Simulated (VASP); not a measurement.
Computed with PBEsol GGA, VASP's PBE PAW potentials (set 64) (plane waves; VASP).

The input files of a VASP run:

**POSCAR**
```
TiI3
1
    7.1416000000     0.0000000000     0.0000000000
   -3.5708000000     6.1848070000     0.0000000000
    0.0000000000     0.0000000000     6.5102000000
I Ti
6 2
Direct
  0.3170500000   0.0000000000   0.2500000000
  0.3170500000   0.3170500000   0.7500000000
  0.0000000000   0.3170500000   0.2500000000
  0.6829500000   0.0000000000   0.7500000000
  0.6829500000   0.6829500000   0.2500000000
  0.0000000000   0.6829500000   0.7500000000
  0.0000000000   0.0000000000   0.0000000000
  0.0000000000   0.0000000000   0.5000000000
```

File KPOINTS:
```
Automatic mesh
0
Gamma
2 2 2
0 0 0
```

INCAR:
```
LWAVE=.FALSE.
EDIFF=1E-6   ! SCF stop (eV)
ALGO=Normal   ! blocked Davidson
LREAL=.FALSE.
ISMEAR=-1
ENCUT=300   ! plane-wave cut-off (eV)
LMAXMIX=4
SIGMA=0.1   ! width (eV)
GGA=PS
PREC=Accurate
SYSTEM=TiI3
LASPH=.TRUE.
ISIF=2   ! forces and stress, cell fixed
NELM=100   ! most electronic steps
LCHARG=.FALSE.
```

POTCAR, in this order: I Ti_sv (PBE.64 set). Program: vasp_std.

Output

### OUTCAR
```
 ion  position               nearest neighbor table
   1  0.317  0.000  0.250-   7 2.79   8 2.79
   2  0.317  0.317  0.750-   7 2.79   8 2.79
   3  0.000  0.317  0.250-   7 2.79   8 2.79
   4  0.683  0.000  0.750-   7 2.79   8 2.79
   5  0.683  0.683  0.250-   7 2.79   8 2.79
   6  0.000  0.683  0.750-   7 2.79   8 2.79
   7  0.000  0.000  0.000-   2 2.79   3 2.79   5 2.79   6 2.79   1 2.79   4 2.79
   8  0.000  0.000  0.500-   2 2.79   3 2.79   5 2.79   6 2.79   1 2.79   4 2.79
  LATTYP: Found a hexagonal cell.
 ALAT       =     7.1416000000
 C/A-ratio  =     0.9115884396
 Subroutine PRICEL returns:
 Original cell was already a primitive cell.
 Subroutine GETGRP returns: Found 24 space group operations
The static configuration has the point symmetry D_3d.
 The point group associated with its full space group is D_6h.
The dynamic configuration has the point symmetry D_3d.
 Subroutine INISYM returns: Found 24 space group operations
 Subroutine IBZKPT returns following result:
 Found      4 irreducible k-points:

 Following reciprocal coordinates:
            Coordinates               Weight
  0.000000  0.000000  0.000000      1.000000
  0.500000  0.000000  0.000000      3.000000
  0.000000  0.000000  0.500000      1.000000
  0.500000  0.000000  0.500000      3.000000
   k-points           NKPTS =      4   k-points in BZ     NKDIM =      4   number of bands    NBANDS=     39
   number of dos      NEDOS =    301   number of ions     NIONS =      8
   total plane-waves  NPLWV =  64000
   dimension x,y,z NGX =    40 NGY =   40 NGZ =   40
   dimension x,y,z NGXF=    80 NGYF=   80 NGZF=   80
   ions per type =               6   2
   PREC   = accura    normal or accurate (medium, high low for compatibility)
   ISTART =      0    job   : 0-new  1-cont  2-samecut
   ICHARG =      2    charge: 1-file 2-atom 10-const
   ISPIN  =      1    spin polarized calculation?
   LNONCOLLINEAR =      F non collinear calculations
   LSORBIT =      F    spin-orbit coupling
   INIWAV =      1    electr: 0-lowe 1-rand  2-diag
   ENCUT  =  300.0 eV  22.05 Ry    4.70 a.u.  10.09 10.09  9.19*2*pi/ulx,y,z
   NELM   =    100;   NELMIN=  2; NELMDL= -5     # of ELM steps
   EDIFF  = 0.1E-05   stopping-criterion for ELM
   LREAL  =      F    real-space projection
   NLSPLINE    = F    spline interpolate recip. space projectors
   LMAXMIX     =    4 max onsite mixed and CHGCAR
   VOSKOWN=      0    Vosko Wilk Nusair interpolation
   EDIFFG = 0.1E-04   stopping-criterion for IOM
   NSW    =      0    number of steps for IOM
   NBLOCK =      1;   KBLOCK =      1    inner block; outer block
   IBRION =     -1    ionic relax: 0-MD 1-quasi-New 2-CG
   NFREE  =      0    steps in history (QN), initial steepest desc. (CG)
   ISIF   =      2    stress and relaxation
   ISYM   =      2    0-nonsym 1-usesym 2-fastsym
   TEIN   =    0.0    initial temperature
   TEBEG  =    0.0;   TEEND  =   0.0 temperature during run
   SMASS  =  -3.00    Nose mass-parameter (am)
   PSTRESS=    0.0 pullay stress
   NELECT =      66.0000    total number of electrons
   EFERMI =   0.00;   METHOD = LEGACY
   ISMEAR =    -1;   SIGMA  =   0.10  broadening in eV -4-tet -1-fermi 0-gaus
   IALGO  =     38    algorithm
   LDIAG  =      T    sub-space diagonalisation (order eigenvalues)
   IMIX   =      4    mixing-type and parameters
     AMIX     =   0.40;   BMIX     =  1.00
     AMIX_MAG =   1.60;   BMIX_MAG =  1.00
     AMIN     =   0.10
   GGA     = PS    functional components
   VOSKOWN =     0    Vosko Wilk Nusair interpolation
   LHFCALC =     F    Hartree Fock is set to
   LHFONE  =     F    Hartree Fock one center treatment
   AEXX    =    0.0000 exact exchange contribution
   IVDW    =     0    specifies the selected vdW correction
   LEPSILON=     F    determine dielectric tensor
...
```

**OSZICAR**
```
       N       E                     dE             d eps       ncg     rms          rms(c)
DAV:   1     0.469796226150E+03    0.46980E+03   -0.21363E+04   360   0.101E+03
DAV:   2     0.163622783967E+02   -0.45343E+03   -0.44323E+03   388   0.294E+02
DAV:   3    -0.338356813868E+02   -0.50198E+02   -0.49731E+02   456   0.985E+01
DAV:   4    -0.373861781232E+02   -0.35505E+01   -0.35411E+01   448   0.235E+01
DAV:   5    -0.376315071091E+02   -0.24533E+00   -0.24502E+00   418   0.403E+00    0.155E+01
DAV:   6    -0.348151447690E+02    0.28164E+01   -0.33552E+01   475   0.335E+01    0.113E+01
DAV:   7    -0.338309269139E+02    0.98422E+00   -0.11602E+01   435   0.201E+01    0.463E+00
DAV:   8    -0.336140069599E+02    0.21692E+00   -0.11454E+00   418   0.612E+00    0.189E+00
DAV:   9    -0.336207452230E+02   -0.67383E-02   -0.17485E-01   450   0.169E+00    0.121E+00
DAV:  10    -0.336117485920E+02    0.89966E-02   -0.14277E-01   450   0.241E+00    0.616E-01
DAV:  11    -0.336082706812E+02    0.34779E-02   -0.17897E-02   434   0.834E-01    0.377E-01
DAV:  12    -0.336083149771E+02   -0.44296E-04   -0.52250E-04   400   0.106E-01    0.156E-01
DAV:  13    -0.336083232603E+02   -0.82832E-05   -0.56207E-05   417   0.362E-02    0.386E-02
DAV:  14    -0.336083036481E+02    0.19612E-04   -0.55326E-05   489   0.416E-02    0.209E-02
DAV:  15    -0.336083049770E+02   -0.13288E-05   -0.32440E-05   441   0.295E-02    0.902E-03
DAV:  16    -0.336083040023E+02    0.97470E-06   -0.22289E-06   290   0.861E-03
   1 F= -.33608304E+02 E0= -.33467287E+02  d E =-.282035E+00
```

**OUTCAR**
```
------------------------ aborting loop because EDIFF is reached ----------------------------------------
  FORCE on cell =-STRESS in cart. coord.  units (eV):
  Direction    XX          YY          ZZ          XY          YZ          ZX
  --------------------------------------------------------------------------------------
  Total       -1.5849883     -1.5849883     -3.3451354      0.0000000      0.0000000     -0.0000000
  in kB       -8.8312189     -8.8312188    -18.6383848      0.0000000      0.0000000     -0.0000000
  external PRESSURE =     -12.1002742 kB  Pullay stress =       0.0000000 kB
  volume of cell :      287.55
      direct lattice vectors                 reciprocal lattice vectors
     7.141600000  0.000000000  0.000000000     0.140024644  0.080843266  0.000000000
    -3.570800000  6.184807000  0.000000000     0.000000000  0.161686533  0.000000000
     0.000000000  0.000000000  6.510200000     0.000000000  0.000000000  0.153605112
 POSITION                                       TOTAL-FORCE (eV/Angst)
 -----------------------------------------------------------------------------------
      2.26424      0.00000      1.62755        -0.236649      0.000000      0.000000
      1.13212      1.96089      4.88265        -0.118325     -0.204944      0.000000
     -1.13212      1.96089      1.62755         0.118325     -0.204944      0.000000
      4.87736      0.00000      4.88265         0.236649      0.000000      0.000000
      2.43868      4.22391      1.62755         0.118325      0.204944      0.000000
     -2.43868      4.22391      4.88265        -0.118325      0.204944      0.000000
      0.00000      0.00000      0.00000         0.000000      0.000000     -0.000000
      0.00000      0.00000      3.25510        -0.000000      0.000000     -0.000000
 -----------------------------------------------------------------------------------
    total drift:                                0.000000     -0.000000      0.000000
  FREE ENERGIE OF THE ION-ELECTRON SYSTEM (eV)
  ---------------------------------------------------
  free  energy   TOTEN  =       -33.6083040023 eV

  energy  without entropy=      -33.3262691343  energy(sigma->0) =      -33.46728657
```
(Selected blocks of OUTCAR.)

At this cut-off the stress carries a Pulay error, which pulls relaxed volumes low.

The structure comes from a measured TiI3 entry of the Crystallography Open Database, whose conditions weren't checked. The cell was not relaxed at this level. The run is not spin-polarised: magnetic states of the Ti³⁺ (d¹) ions were not tried and may lie lower in energy. The k-mesh is coarse (spacing up to 0.51 per Å, 2π included), so the numbers may not be converged in it.
